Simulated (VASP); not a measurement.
These are PBE GGA, VASP's PBE PAW potentials (set 64) (plane waves; VASP) values and carry that method's errors.

VASP input:

KPOINTS:
```
Automatic mesh
0
Gamma
1 1 1
0 0 0
```

**POSCAR**
```
Ga35MgN36
1
    4.8683178927    -8.4321738171     0.0000000000
    4.8683178927     8.4321738171     0.0000000000
    0.0000000000     0.0000000000    10.5562839806
Ga N Mg
35 36 1
Direct
  0.2222220000   0.1111110000   0.2500000000
  0.1111110000   0.2222220000   0.0000000000
  0.2222220000   0.1111110000   0.7500000000
  0.1075820000   0.2211740000   0.4992540000
  0.2161800000   0.4414330000   0.2457970000
  0.1111110000   0.5555560000   0.0000000000
  0.2260990000   0.4435850000   0.7485860000
  0.1102450000   0.5540330000   0.5045960000
  0.2222220000   0.7777780000   0.2500000000
  0.1111110000   0.8888890000   0.0000000000
  0.2222220000   0.7777780000   0.7500000000
  0.1111110000   0.8888890000   0.5000000000
  0.5555560000   0.1111110000   0.2500000000
  0.4444440000   0.2222220000   0.0000000000
  0.5555560000   0.1111110000   0.7500000000
  0.4461440000   0.2185300000   0.4976840000
  0.5575120000   0.4476160000   0.2539430000
  0.4444440000   0.5555560000   0.0000000000
  0.5498240000   0.4400290000   0.7534860000
  0.5602940000   0.7819460000   0.2489580000
  0.4444440000   0.8888890000   0.0000000000
  0.5493940000   0.7740510000   0.7528080000
  0.4446970000   0.8860930000   0.4977150000
  0.8888890000   0.1111110000   0.2500000000
  0.7777780000   0.2222220000   0.0000000000
  0.8888890000   0.1111110000   0.7500000000
  0.7777780000   0.2222220000   0.5000000000
  0.8888890000   0.4444440000   0.2500000000
  0.7777780000   0.5555560000   0.0000000000
  0.8888890000   0.4444440000   0.7500000000
  0.7758290000   0.5530480000   0.4974090000
  0.8888890000   0.7777780000   0.2500000000
  0.7777780000   0.8888890000   0.0000000000
  0.8888890000   0.7777780000   0.7500000000
  0.7772860000   0.8904000000   0.5000870000
  0.2222220000   0.1111110000   0.4385000000
  0.1111110000   0.2222220000   0.1885000000
  0.2222220000   0.1111110000   0.9385000000
  0.1111110000   0.2222220000   0.6885000000
  0.2230530000   0.4445900000   0.4340300000
  0.1111110000   0.5555560000   0.1885000000
  0.2222220000   0.4444440000   0.9385000000
  0.1111110000   0.5555560000   0.6885000000
  0.2222220000   0.7777780000   0.4385000000
  0.1111110000   0.8888890000   0.1885000000
  0.2222220000   0.7777780000   0.9385000000
  0.1111110000   0.8888890000   0.6885000000
  0.5555560000   0.1111110000   0.4385000000
  0.4444440000   0.2222220000   0.1885000000
  0.5555560000   0.1111110000   0.9385000000
  0.4444440000   0.2222220000   0.6885000000
  0.5519610000   0.4441200000   0.4357410000
  0.4444440000   0.5555560000   0.1885000000
  0.5555560000   0.4444440000   0.9385000000
  0.4470490000   0.5578830000   0.6904340000
  0.5553230000   0.7724720000   0.4391340000
  0.4444440000   0.8888890000   0.1885000000
  0.5555560000   0.7777780000   0.9385000000
  0.4444440000   0.8888890000   0.6885000000
  0.8888890000   0.1111110000   0.4385000000
  0.7777780000   0.2222220000   0.1885000000
  0.8888890000   0.1111110000   0.9385000000
  0.7777780000   0.2222220000   0.6885000000
  0.8888890000   0.4444440000   0.4385000000
  0.7777780000   0.5555560000   0.1885000000
  0.8888890000   0.4444440000   0.9385000000
  0.7777780000   0.5555560000   0.6885000000
  0.8888890000   0.7777780000   0.4385000000
  0.7777780000   0.8888890000   0.1885000000
  0.8888890000   0.7777780000   0.9385000000
  0.7777780000   0.8888890000   0.6885000000
  0.4397140000   0.5552520000   0.4992920000
```

**INCAR**
```
! general
SYSTEM =Ga35MgN36
PREC   =Normal
ENCUT  =400   ! plane-wave cut-off (eV)
LREAL  =Auto   ! projection in real space or not
LASPH  =.True.
ISYM   =0
NELECT =290.0

! electronic loop
EDIFF  =1E-5   ! SCF stop (eV)
NELM   =100
NELMIN =4
ALGO   =Fast
LMAXMIX=4

! smearing
ISMEAR =0
SIGMA  =0.05

! functional
GGA    =PE   ! PBE

! ions
IBRION =2
NSW    =60   ! most ionic steps
ISIF   =2   ! forces and stress, cell fixed
EDIFFG =-0.03   ! ionic stop

! output
LWAVE  =.False.
LCHARG =.False.
```

POTCAR, in this order: Ga N Mg (PBE.64 set). Program: vasp_gam.

At this cut-off the stress carries a Pulay error, which pulls relaxed volumes low. The cell is charged, with a uniform compensating background. The supercell is sampled at Γ alone, which is coarse: total energies, pressure and levels can be off, energies of defects by several tenths of an eV.

Question: What does the run give for the energy per atom (σ→0)?

Answer: 
```json
{
 "energy per atom (σ→0)": "-5.829 eV/atom"
}
```

### OSZICAR
```
...
RMM:   4    -0.419657382768E+03    0.18678E-06   -0.87894E-07   152   0.225E-03
  17 F= -.41965738E+03 E0= -.41965738E+03  d E =-.171644E-03
       N       E                     dE             d eps       ncg     rms          rms(c)
DAV:   1    -0.419657364922E+03    0.18032E-04   -0.50637E-02   364   0.574E-01    0.419E-02
RMM:   2    -0.419657435992E+03   -0.71070E-04   -0.91801E-04   364   0.669E-02    0.190E-02
RMM:   3    -0.419657444638E+03   -0.86459E-05   -0.15950E-04   360   0.251E-02    0.139E-02
RMM:   4    -0.419657440540E+03    0.40982E-05   -0.24412E-05   231   0.110E-02
  18 F= -.41965744E+03 E0= -.41965744E+03  d E =-.577726E-04
```

The cell is a supercell with a defect, built from GaN (wurtzite): Mg_Ga, charge -3. Mg on a Ga site is a single acceptor and binds only one extra electron; the other two fill the bottom of the conduction band, so this is not a true charge state of the defect. The run is not spin-polarised, so no state with unpaired spins was tried.
